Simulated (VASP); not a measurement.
Output of a VASP run:

**OSZICAR**
```
       N       E                     dE             d eps       ncg     rms          rms(c)
DAV:   1     0.112851874016E+03    0.11285E+03   -0.83013E+03  2780   0.153E+03
DAV:   2    -0.297334401969E+01   -0.11583E+03   -0.10738E+03  2979   0.365E+02
DAV:   3    -0.940094836162E+01   -0.64276E+01   -0.64080E+01  3157   0.882E+01
DAV:   4    -0.946564831204E+01   -0.64700E-01   -0.64689E-01  3020   0.969E+00
DAV:   5    -0.946637868489E+01   -0.73037E-03   -0.73036E-03  3140   0.104E+00    0.543E+00
DAV:   6    -0.857033541257E+01    0.89604E+00   -0.39162E+00  3315   0.187E+01    0.187E+00
DAV:   7    -0.855942748889E+01    0.10908E-01   -0.32304E-02  2798   0.259E+00    0.105E+00
DAV:   8    -0.856079024780E+01   -0.13628E-02   -0.29512E-02  2777   0.444E+00    0.124E-01
DAV:   9    -0.856170291708E+01   -0.91267E-03   -0.42373E-03  3146   0.697E-01    0.930E-02
DAV:  10    -0.856160514119E+01    0.97776E-04   -0.59261E-04  2867   0.340E-01    0.108E-02
DAV:  11    -0.856160274141E+01    0.23998E-05   -0.16404E-05  3176   0.870E-02    0.340E-03
DAV:  12    -0.856160302829E+01   -0.28688E-06   -0.14327E-06  2852   0.222E-02
   1 F= -.85616030E+01 E0= -.85616030E+01  d E =-.180161E-20
```

File OUTCAR:
```
------------------------ aborting loop because EDIFF is reached ----------------------------------------
  FORCE on cell =-STRESS in cart. coord.  units (eV):
  Direction    XX          YY          ZZ          XY          YZ          ZX
  --------------------------------------------------------------------------------------
  Total       -0.0557847      0.0547900      0.3020894      0.0000000      0.0000000      0.0000000
  in kB       -3.4835347      3.4214198     18.8642818      0.0000000      0.0000000      0.0000000
  external PRESSURE =       6.2673890 kB  Pullay stress =       0.0000000 kB
  volume of cell :       25.66
      direct lattice vectors                 reciprocal lattice vectors
     0.000000000  2.343154000  2.299651000    -0.210018204  0.213387596  0.217424296
     2.380746000  0.000000000  2.299651000     0.210018204 -0.213387596  0.217424296
     2.380746000  2.343154000  0.000000000     0.210018204  0.213387596 -0.217424296
  FREE ENERGIE OF THE ION-ELECTRON SYSTEM (eV)
  ---------------------------------------------------
  free  energy   TOTEN  =        -8.5616030283 eV

  energy  without entropy=       -8.5616030283  energy(sigma->0) =       -8.56160303
```
(Selected blocks of OUTCAR.)

POSCAR:
```
NaF
1
    0.0000000000     2.3431540000     2.2996510000
    2.3807460000     0.0000000000     2.2996510000
    2.3807460000     2.3431540000     0.0000000000
Na F
1 1
Direct
  0.0000000000   0.0000000000   0.0000000000
  0.4860340000   0.5139660000   0.5139660000
```

Task: Reconstruct the remaining input files.

Result: One answer among several that fit: the input of the run itself, PBE GGA, plane waves, VASP's PBE PAW potentials (set 64).

**KPOINTS**
```
Automatic mesh
0
Gamma
9 9 9
0 0 0
```

**INCAR**
```
# general
SYSTEM  =  NaF
PREC    =  Accurate
ENCUT   =  520
LREAL   =  F
LASPH   =  T

# electronic loop
EDIFF   =  1E-6
NELM    =  100
ALGO    =  Normal

# smearing
ISMEAR  =  0
SIGMA   =  0.05

# functional
GGA     =  PE

# ions
ISIF    =  2

# output
LWAVE   =  F
LCHARG  =  F
```

POTCAR, in this order: Na_pv F (PBE.64 set). Program: vasp_std.

The compound is NaF in the rock salt structure. The cell was not relaxed at this level, atoms are displaced from their ideal sites.
